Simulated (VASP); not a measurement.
Output of a VASP run:

### OSZICAR
```
       N       E                     dE             d eps       ncg     rms          rms(c)
DAV:   1     0.592278770066E+01    0.59228E+01   -0.31160E+03   944   0.717E+02
DAV:   2    -0.107333635618E+02   -0.16656E+02   -0.16338E+02  1456   0.799E+01
DAV:   3    -0.109862374472E+02   -0.25287E+00   -0.25287E+00  1200   0.115E+01
DAV:   4    -0.109873156947E+02   -0.10782E-02   -0.10782E-02  1552   0.836E-01
DAV:   5    -0.109873171845E+02   -0.14898E-05   -0.14897E-05  1240   0.214E-02    0.457E+00
DAV:   6    -0.108827205040E+02    0.10460E+00   -0.66608E-02  1096   0.135E+00    0.278E+00
DAV:   7    -0.108331700611E+02    0.49550E-01   -0.13170E-01  1176   0.203E+00    0.155E-01
DAV:   8    -0.108343232123E+02   -0.11532E-02   -0.35902E-03  1120   0.450E-01    0.727E-02
DAV:   9    -0.108345323195E+02   -0.20911E-03   -0.20953E-04  1312   0.112E-01    0.531E-02
DAV:  10    -0.108345570315E+02   -0.24712E-04   -0.28890E-05  1144   0.401E-02    0.708E-03
DAV:  11    -0.108345569243E+02    0.10714E-06   -0.59945E-07  1456   0.538E-03    0.193E-03
DAV:  12    -0.108345572931E+02   -0.36881E-06   -0.56688E-07  1120   0.593E-03    0.615E-04
DAV:  13    -0.108345573033E+02   -0.10157E-07   -0.15887E-09   680   0.364E-04
   1 F= -.10834557E+02 E0= -.10834557E+02  d E =-.108346E+02
```

OUTCAR:
```
------------------------ aborting loop because EDIFF is reached ----------------------------------------
  FORCE on cell =-STRESS in cart. coord.  units (eV):
  Direction    XX          YY          ZZ          XY          YZ          ZX
  --------------------------------------------------------------------------------------
  Total       -0.7743820     -0.7743820     -0.4074451      0.0000000     -0.0000000      0.0000000
  in kB      -29.4584252    -29.4584252    -15.4997011      0.0000000     -0.0000000      0.0000000
  external PRESSURE =     -24.8055172 kB  Pullay stress =       0.0000000 kB
  volume of cell :       42.12
      direct lattice vectors                 reciprocal lattice vectors
     0.000000000  2.775220216  2.734207109    -0.180165883  0.180165883  0.182868371
     2.775220216  0.000000000  2.734207109     0.180165883 -0.180165883  0.182868371
     2.775220216  2.775220216  0.000000000     0.180165883  0.180165883 -0.182868371
 POSITION                                       TOTAL-FORCE (eV/Angst)
 -----------------------------------------------------------------------------------
      0.00000      0.00000      0.00000         0.000000     -0.000000     -0.000000
      1.38761      1.38761      1.36710         0.000000      0.000000      0.000000
 -----------------------------------------------------------------------------------
    total drift:                                0.000000      0.000000     -0.000000
  FREE ENERGIE OF THE ION-ELECTRON SYSTEM (eV)
  ---------------------------------------------------
  free  energy   TOTEN  =       -10.8345573033 eV

  energy  without entropy=      -10.8345573033  energy(sigma->0) =      -10.83455730

 reached required accuracy - stopping structural energy minimisation
```
(Selected blocks of OUTCAR.)

POSCAR:
```
Si
1
    0.0000000000     2.7752202157     2.7342071091
    2.7752202157     0.0000000000     2.7342071091
    2.7752202157     2.7752202157     0.0000000000
Si
2
Direct
  0.0000000000   0.0000000000   0.0000000000
  0.2500000000   0.2500000000   0.2500000000
```

Write an INCAR and KPOINTS that could have produced this output.

One answer among several that fit: the input of the run itself, PBE GGA, plane waves, VASP's PBE PAW potentials (set 64).

### KPOINTS
```
Automatic mesh
0
Gamma
8 8 8
0 0 0
```

**INCAR**
```
! general
SYSTEM=Si
PREC  =Accurate
ENCUT =480   ! plane-wave cut-off (eV)
LREAL =.FALSE.   ! projection in real space or not
LASPH =.TRUE.   ! aspherical one-centre terms

! electronic loop
EDIFF =1E-7   ! SCF stop (eV)
NELM  =100
ALGO  =Normal

! smearing
ISMEAR=0   ! Gaussian
SIGMA =0.05   ! width (eV)

! functional
GGA   =PE   ! PBE

! ions
IBRION=2   ! conjugate gradients
NSW   =30
ISIF  =2   ! forces and stress, cell fixed
EDIFFG=-0.01   ! ionic stop

! output
LWAVE =.FALSE.
LCHARG=.FALSE.
```

POTCAR, in this order: Si (PBE.64 set). Program: vasp_std.

The compound is Si in the diamond structure. This cell was strained or had an atom moved on purpose.
